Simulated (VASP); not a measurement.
# Si: single point with PBEsol

Si:

```
Si
1.0
     1.40277    0.80989    6.27718
    -1.40277    0.80989    6.27718
     0.00000   -1.61978    6.27718
Si
3
Direct
  0.00000 0.00000 0.00000
  0.22277 0.22277 0.22277
  0.77723 0.77723 0.77723
```

* Program: VASP 6.6.1
* Task: single point
* Functional: PBEsol
* Potentials or basis: VASP PAW PBE potentials, release 64 (Si)
* Cutoff: 520 eV
* k mesh: 6 × 6 × 6
* Occupations: gaussian, width 0.1 eV
* Spin: no spin polarisation

```
Pressure               : 0.0 GPa
Largest force          : 0.022 eV/Å
Band gap on the k mesh : zero (band 6 reaches 17.56 eV, above the bottom of band 7 at 7.44 eV)
```

Forces in eV/Å, atoms in the order of the input:
```
Si   0.000  0.000  0.000
Si   0.000  0.000  0.022
Si   0.000  0.000 -0.022
```

Stress tensor (GPa, compression positive):
```
-0.08  0.00  0.00
 0.00 -0.08  0.00
 0.00  0.00  0.13
```

Levels at points of the mesh, in eV from the Fermi level:
```
           k point  band 3  band 4  band 5  band 6  band 7  band 8  band 9  band 10
(0.00, 0.00, 0.00)  -10.76   -0.23   -0.17    7.39    7.39    7.67    7.67     9.23
(0.50, 0.00, 0.00)   -6.08   -5.80   -3.72   -3.30    2.99    3.03    3.14     3.59
(0.50, 0.50, 0.00)   -6.75   -6.63   -2.54   -1.68    1.01    1.70    2.27     4.67
(0.50, 0.50, 0.50)   -6.43   -6.18    6.95    6.95    7.14    7.15    8.29     8.29
```

Run time: 110 s on 1 thread of Intel Xeon 8259CL (shared host), peak memory 0.28 GiB.

Caveat: the k points lie up to 0.43 Å⁻¹ apart; the PAW data sets were made with another functional, which shifts forces and pressure a little.
